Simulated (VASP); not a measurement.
## YSi3O6: single point with PBE

The system is YSi3O6.

```
CELL_PARAMETERS angstrom
3.85520 2.70503 0.00000
3.85520 -2.70503 0.00000
1.89869 0.00000 -6.79118
ATOMIC_POSITIONS crystal
Si 0.70900 0.29100 0.50000
Si 0.30800 0.19600 0.30600
Si 0.80400 0.69200 0.69400
Y 0.00000 0.00000 0.00000
O 0.39500 0.31300 0.45100
O 0.68700 0.60500 0.54900
O 0.49800 0.08600 0.12400
O 0.91400 0.50200 0.87600
O 0.79300 0.02300 0.68400
O 0.97700 0.20700 0.31600
```

The cell was built by a generator and needn't be a form met in nature.

* Program: VASP 6.6.1
* Task: single point
* Functional: PBE
* Potentials or basis: VASP PAW PBE potentials, release 64 (Si, Y_sv, O)
* Cutoff: 520 eV
* k mesh: 4 × 4 × 3
* Occupations: fermi-dirac, width 0.0424 eV
* Spin: no spin polarisation

| Property | Result |
| --- | --- |
| Pressure | 32.6 GPa |
| Largest force | 7.180 eV/Å |
| Band gap on the k mesh | none (metal or under the smearing width) |

Forces on the atoms (eV/Å):
```
Si   0.000  1.018  0.000
Si  -2.093 -0.551  3.689
Si   2.093 -0.551 -3.689
Y    0.000  0.591  0.000
O    4.237 -1.436 -5.616
O   -4.237 -1.436  5.616
O   -0.321  3.796  4.925
O    0.321  3.796 -4.925
O    3.984 -2.613 -0.369
O   -3.984 -2.613  0.369
```

Stress tensor (GPa, compression positive):
```
 39.29   0.00 -15.89
  0.00  22.42   0.00
-15.89   0.00  36.03
```

Levels at points of the mesh, in eV from the Fermi level:
```csv
k point,band 25,band 26,band 27,band 28,band 29,band 30,band 31,band 32,band 33,band 34
"(0.00, 0.00, 0.00)",-6.94,-6.66,-6.52,-6.49,-2.38,0.15,0.50,1.04,1.36,1.47
"(0.50, 0.00, 0.00)",-6.86,-6.67,-6.63,-6.36,-0.45,-0.17,0.48,0.74,0.92,1.63
"(0.50, 0.50, 0.00)",-7.18,-6.74,-6.58,-6.13,0.01,0.04,0.41,1.10,1.18,1.30
```

It took 4.7 min on 1 thread of Intel(R) Xeon(R) Platinum 8488C (Sapphire Rapids), with other jobs on the host, peak memory 0.3 GiB.

Caveat: the pressure on the cell as given is tens of GPa; an odd number of electrons without spin polarisation forces a metal; a magnetic or distorted state may lie lower.
